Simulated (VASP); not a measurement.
# CNH: atomisation energy, by ENCUT and potentials

CNH, molecule in box, 3 atoms in the cell.

| ENCUT (eV) | Potentials | Atomisation energy (eV) | Shortest bond (Å) | Time (s) |
|---|---|---|---|---|
| 420 | C_s, N_s, H_s | 13.06 | 1.069 | 138 |
| 625 | C_GW, N_GW, H_GW | 13.47 | 1.067 | 315 |
| 1125 | C_h, N_h, H_h | 13.50 | 1.068 | 919 |

## Input of the first row

INCAR.step1:
```
SYSTEM = HCN
PREC = Accurate
ENCUT = 420
EDIFF = 1E-6
ISMEAR = 0
SIGMA = 0.002
LREAL = .False.
LASPH = .True.
ALGO = All
NELM = 300
LWAVE = .False.
LCHARG = .False.
GGA = PE
LHFCALC = .True.
AEXX = 0.25
ISYM = 0
ISPIN = 2
MAGMOM = 2
ISEARCH = 1
LMAXMIX = 4
NBANDS = 8
PRECFOCK = Fast
HFRCUT = -1
```

INCAR.step2, as INCAR.step1 but for:
```
- MAGMOM = 2
+ MAGMOM = 3
```

INCAR.step3, as INCAR.step2 but for:
```
- MAGMOM = 3
- NBANDS = 8
+ MAGMOM = 1
+ NBANDS = 6
```

INCAR.step4, as INCAR.step3 but for:
```
- SIGMA = 0.002
- NELM = 300
- ISPIN = 2
- MAGMOM = 1
- LMAXMIX = 4
- NBANDS = 6
+ SIGMA = 0.01
+ NELM = 120
+ IBRION = 2
+ NSW = 40
+ EDIFFG = -0.01
```

KPOINTS:
```
Automatic mesh
0
Gamma
  1 1 1
  0 0 0
```

POSCAR.step1:
```
C
1.0
   12.0000000000      0.0000000000      0.0000000000
    0.0000000000     12.4000000000      0.0000000000
    0.0000000000      0.0000000000     12.8000000000
C
1
Direct
    0.5000000000      0.5000000000      0.5000000000
```

POSCAR.step2:
```
N
1.0
   12.0000000000      0.0000000000      0.0000000000
    0.0000000000     12.4000000000      0.0000000000
    0.0000000000      0.0000000000     12.8000000000
N
1
Direct
    0.5000000000      0.5000000000      0.5000000000
```

POSCAR.step3:
```
H
1.0
   12.0000000000      0.0000000000      0.0000000000
    0.0000000000     12.4000000000      0.0000000000
    0.0000000000      0.0000000000     12.8000000000
H
1
Direct
    0.5000000000      0.5000000000      0.5000000000
```

POSCAR.step4:
```
HCN
1.0
   12.1200000000      0.0000000000      0.0000000000
    0.0000000000     12.1200000000      0.0000000000
    0.0000000000      0.0000000000     12.1200000000
C N H
1 1 1
Direct
    0.4992204067      0.4966342976      0.4992145026
    0.5207578191      0.5873571945      0.5210201543
    0.4792421809      0.4126428055      0.4789798457
```

Commands (each step's output is kept before the next begins):
```
cat potpaw_PBE.64/C_s/POTCAR > POTCAR
cp INCAR.step1 INCAR
cp POSCAR.step1 POSCAR
mpirun -np 4 vasp_gam > vasp.out
cat potpaw_PBE.64/N_s/POTCAR > POTCAR
rm WAVECAR CHG
cp INCAR.step2 INCAR
cp POSCAR.step2 POSCAR
mpirun -np 4 vasp_gam > vasp.out
cat potpaw_PBE.64/H_s/POTCAR > POTCAR
rm WAVECAR CHG
cp INCAR.step3 INCAR
cp POSCAR.step3 POSCAR
mpirun -np 4 vasp_gam > vasp.out
cat potpaw_PBE.64/C_s/POTCAR potpaw_PBE.64/N_s/POTCAR potpaw_PBE.64/H_s/POTCAR > POTCAR
rm WAVECAR CHG
cp INCAR.step4 INCAR
cp POSCAR.step4 POSCAR
mpirun -np 4 vasp_gam > vasp.out
```

Changes of the last row against the first:
```
(all steps)
- ENCUT = 420
+ ENCUT = 1125
- cat potpaw_PBE.64/C_s/POTCAR > POTCAR
- cat potpaw_PBE.64/N_s/POTCAR > POTCAR
- cat potpaw_PBE.64/H_s/POTCAR > POTCAR
- cat potpaw_PBE.64/C_s/POTCAR potpaw_PBE.64/N_s/POTCAR potpaw_PBE.64/H_s/POTCAR > POTCAR
+ cat potpaw_PBE.64/C_h/POTCAR > POTCAR
+ cat potpaw_PBE.64/N_h/POTCAR > POTCAR
+ cat potpaw_PBE.64/H_h/POTCAR > POTCAR
+ cat potpaw_PBE.64/C_h/POTCAR potpaw_PBE.64/N_h/POTCAR potpaw_PBE.64/H_h/POTCAR > POTCAR
```

VASP 6.6.1 took 138 s on 4 cores (Intel Xeon 6975P-C (Granite Rapids)), a shared host.
